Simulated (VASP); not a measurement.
The cell holds one SrCl2 (fluorite) (110) slab, with vacuum along c, ions free to move until forces fall under 0.03 eV/Å, no reconstruction beyond this cell, dipole correction on. Ionisation potential and electron affinity count from the cell's own band edges, surface states included.

Given:

```xyz
12
Lattice="4.9768 0.0000 0.0000 0.0000 7.0383 0.0000 0.0000 0.0000 25.0790" Properties=species:S:1:pos:R:3 pbc="T T T"
Sr     0.0000     0.0000     9.0914
Sr     2.4884     3.5192    11.0743
Sr     0.0000     0.0000    14.0047
Sr     2.4884     3.5192    15.9876
Cl     2.4884     1.6928     8.7072
Cl     0.0000     1.7863    11.3557
Cl     0.0000     5.2520    11.3557
Cl     2.4884     5.3455     8.7072
Cl     2.4884     1.7329    13.7233
Cl     0.0000     1.8263    16.3718
Cl     0.0000     5.2120    16.3718
Cl     2.4884     5.3054    13.7233
```

Method: PBE GGA, VASP's PBE PAW potentials (set 64) (plane waves; VASP 6.6.1). Numerical set-up: 400 eV cut-off, 4×3×1 Γ-centred mesh, Gaussian smearing of 0.050 eV, potentials Sr_sv Cl.

Slab and bulk use different k-meshes, so the surface energy is good to a few per cent at best.

Predict its surface energy, ionisation potential, electron affinity, band gap (on the k-mesh).

```yaml
surface_energy: 0.25 J/m²
ionisation_potential: 6.29 eV
electron_affinity: 1.72 eV
band gap (on the k-mesh): 4.57 eV
```

The cell is a thin slab with vacuum, built from SrCl2 (fluorite): (110) face.
